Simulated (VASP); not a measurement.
Method: r2SCAN meta-GGA, VASP's PBE PAW potentials (set 64) (plane waves; VASP 6.6.1).

A VASP calculation is set up with these files.

File KPOINTS:
```
Automatic mesh
0
Gamma
7 7 2
0 0 0
```

**INCAR**
```
! general
SYSTEM  = MoSe2
PREC    = Accurate
ENCUT   = 520   ! plane-wave cut-off (eV)
LREAL   = .False.
LASPH   = .True.

! electronic loop
EDIFF   = 1E-6
NELM    = 100   ! most electronic steps
ALGO    = Normal   ! blocked Davidson
LMAXMIX = 4
LMIXTAU = .True.

! smearing
ISMEAR  = 0
SIGMA   = 0.05   ! width (eV)

! functional
METAGGA = R2SCAN

! ions
IBRION  = 2   ! conjugate gradients
NSW     = 60   ! most ionic steps
ISIF    = 3   ! ions, shape and volume
EDIFFG  = -0.02   ! ionic stop

! output
LWAVE   = .False.
LCHARG  = .False.
```

**POSCAR**
```
MoSe2
1
    1.6607651422    -2.8765300388     0.0000000000
    1.6607651422     2.8765300388    -0.0000000000
    0.0000000000    -0.0000000000    13.6174362250
Mo Se
2 4
Direct
  0.3333330000   0.6666670000   0.2500000000
  0.6666670000   0.3333330000   0.7500000000
  0.3333330000   0.6666670000   0.8715984449
  0.6666670000   0.3333330000   0.3715984449
  0.6666670000   0.3333330000   0.1284015551
  0.3333330000   0.6666670000   0.6284015551
```

POTCAR, in this order: Mo_sv Se (PBE.64 set). Program: vasp_std.

Output of the run:

File OUTCAR:
```
 ion  position               nearest neighbor table
   1  0.333  0.667  0.250-   4 2.53   5 2.53   4 2.53   5 2.53   4 2.53   5 2.53
   2  0.667  0.333  0.750-   3 2.53   6 2.53   3 2.53   6 2.53   3 2.53   6 2.53
   3  0.333  0.667  0.872-   2 2.53   2 2.53   2 2.53
   4  0.667  0.333  0.372-   1 2.53   1 2.53   1 2.53
   5  0.667  0.333  0.128-   1 2.53   1 2.53   1 2.53
   6  0.333  0.667  0.628-   2 2.53   2 2.53   2 2.53
  LATTYP: Found a hexagonal cell.
 ALAT       =     3.3215306594
 C/A-ratio  =     4.0997472615
 Subroutine PRICEL returns:
 Original cell was already a primitive cell.
 Subroutine GETGRP returns: Found 24 space group operations
The static configuration has the point symmetry D_3d.
 The point group associated with its full space group is D_6h.
The dynamic configuration has the point symmetry D_3d.
 Subroutine INISYM returns: Found 24 space group operations
 Subroutine IBZKPT returns following result:
 Found     16 irreducible k-points:

 Following reciprocal coordinates:
            Coordinates               Weight
  0.000000  0.000000  0.000000      1.000000
  0.142857 -0.000000  0.000000      6.000000
  0.285714 -0.000000  0.000000      6.000000
...
```

### OSZICAR
```
       N       E                     dE             d eps       ncg     rms          rms(c)
DAV:   1     0.374938960245E+03    0.37494E+03   -0.29456E+04  1120   0.159E+03
DAV:   2    -0.102349973739E+03   -0.47729E+03   -0.46702E+03  1221   0.391E+02
DAV:   3    -0.130746606509E+03   -0.28397E+02   -0.27571E+02  1237   0.798E+01
DAV:   4    -0.131473233585E+03   -0.72663E+00   -0.72417E+00  1213   0.123E+01
DAV:   5    -0.131494054300E+03   -0.20821E-01   -0.20809E-01  1349   0.179E+00    0.287E+01
DAV:   6    -0.122984731870E+03    0.85093E+01   -0.20299E+01  1162   0.296E+01    0.735E+00
DAV:   7    -0.118835716423E+03    0.41490E+01   -0.84027E+00  1098   0.138E+01    0.524E+00
DAV:   8    -0.116815183702E+03    0.20205E+01   -0.18686E+00  1265   0.757E+00    0.190E+00
DAV:   9    -0.115953855225E+03    0.86133E+00   -0.20565E-01  1204   0.327E+00    0.108E+00
DAV:  10    -0.114826585906E+03    0.11273E+01   -0.19330E-01  1249   0.360E+00    0.293E-01
DAV:  11    -0.113995191787E+03    0.83139E+00   -0.95269E-02  1097   0.196E+00    0.182E-01
DAV:  12    -0.113907622679E+03    0.87569E-01   -0.47829E-02  1132   0.162E+00    0.149E-01
DAV:  13    -0.113695526914E+03    0.21210E+00   -0.67273E-02  1041   0.179E+00    0.145E-01
DAV:  14    -0.113576370775E+03    0.11916E+00   -0.57345E-02  1034   0.167E+00    0.131E-01
DAV:  15    -0.113714405021E+03   -0.13803E+00   -0.40238E-02  1090   0.131E+00    0.993E-02
DAV:  16    -0.113897622428E+03   -0.18322E+00   -0.90639E-02  1013   0.213E+00    0.146E-01
DAV:  17    -0.113892925883E+03    0.46965E-02   -0.11300E-02  1202   0.609E-01    0.108E-01
DAV:  18    -0.113889826372E+03    0.30995E-02   -0.13166E-03  1220   0.205E-01    0.111E-01
DAV:  19    -0.113892307226E+03   -0.24809E-02   -0.93115E-04  1212   0.151E-01    0.743E-02
DAV:  20    -0.113894500605E+03   -0.21934E-02   -0.12733E-02  1044   0.802E-01    0.494E-02
DAV:  21    -0.113896734676E+03   -0.22341E-02   -0.82932E-04  1105   0.179E-01    0.582E-02
DAV:  22    -0.113896930756E+03   -0.19608E-03   -0.98275E-05  1188   0.663E-02    0.467E-02
DAV:  23    -0.113897080520E+03   -0.14976E-03   -0.26109E-04  1169   0.105E-01    0.204E-02
DAV:  24    -0.113897684297E+03   -0.60378E-03   -0.37265E-04  1183   0.118E-01    0.164E-02
DAV:  25    -0.113897745209E+03   -0.60912E-04   -0.11720E-04  1097   0.757E-02    0.211E-02
DAV:  26    -0.113897731012E+03    0.14197E-04   -0.25546E-05  1210   0.367E-02    0.863E-03
DAV:  27    -0.113897731266E+03   -0.25394E-06   -0.13668E-05  1025   0.238E-02    0.869E-03
DAV:  28    -0.113897750874E+03   -0.19608E-04   -0.86267E-06   980   0.213E-02    0.558E-03
DAV:  29    -0.113897753408E+03   -0.25342E-05   -0.13193E-06   800   0.837E-03    0.349E-03
DAV:  30    -0.113897752991E+03    0.41683E-06   -0.22126E-06   835   0.805E-03
   1 F= -.11389775E+03 E0= -.11389775E+03  d E =-.113898E+03
```

### OUTCAR
```
------------------------ aborting loop because EDIFF is reached ----------------------------------------
  FORCE on cell =-STRESS in cart. coord.  units (eV):
  Direction    XX          YY          ZZ          XY          YZ          ZX
  --------------------------------------------------------------------------------------
  Total        0.0338301      0.0338301     -0.0114641      0.0000000     -0.0000000      0.0000000
  in kB        0.4165929      0.4165930     -0.1411714      0.0000000     -0.0000000      0.0000000
  external PRESSURE =       0.2306715 kB  Pullay stress =       0.0000000 kB
  volume of cell :      130.11
      direct lattice vectors                 reciprocal lattice vectors
     1.660765142 -2.876530039  0.000000000     0.301066049 -0.173820538  0.000000000
     1.660765142  2.876530039  0.000000000     0.301066049  0.173820538  0.000000000
     0.000000000  0.000000000 13.617436225     0.000000000  0.000000000  0.073435262
 POSITION                                       TOTAL-FORCE (eV/Angst)
 -----------------------------------------------------------------------------------
      1.66077      0.95885      3.40436        -0.000000      0.000000      0.000000
      1.66077     -0.95885     10.21308         0.000000     -0.000000      0.000000
      1.66077      0.95885     11.86894         0.000000      0.000000     -0.007917
      1.66077     -0.95885      5.06022        -0.000000      0.000000     -0.007917
      1.66077     -0.95885      1.74850         0.000000      0.000000      0.007917
      1.66077      0.95885      8.55722         0.000000      0.000000      0.007917
 -----------------------------------------------------------------------------------
    total drift:                               -0.000232      0.001570     -0.000030
  FREE ENERGIE OF THE ION-ELECTRON SYSTEM (eV)
  ---------------------------------------------------
  free  energy   TOTEN  =      -113.8977529914 eV

  energy  without entropy=     -113.8977529914  energy(sigma->0) =     -113.89775299

 reached required accuracy - stopping structural energy minimisation
```
(Selected blocks of OUTCAR.)

The compound is MoSe2 in the 2H layered structure. It was relaxed first, which changed the volume by +7 %. The start is the result of an earlier pass.
